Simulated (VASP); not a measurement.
Calculation: LDA (Ceperley-Alder, Perdew-Zunger), VASP's LDA PAW potentials (set 64) (plane waves; VASP). Each cell was relaxed at this level.

Problem. Which of these has an unstable (imaginary) mode at Γ?
A) VS, P6_3/mmc (194)
B) MgSe, F-43m (216)
C) PbI2, P-3m1 (164)
D) PbClF, P2_1 (4)

Solution. D, PbClF, P2_1 (4). Its optical Γ-point modes are 63i, 47i, 45, 49, 63, 65, 78, 102, 118, 132, 196, 203, 205, 216, 219 cm⁻¹. This monoclinic cell isn't matlockite, the known tetragonal phase of PbClF (P4/nmm), so the instability is that of this structure only.
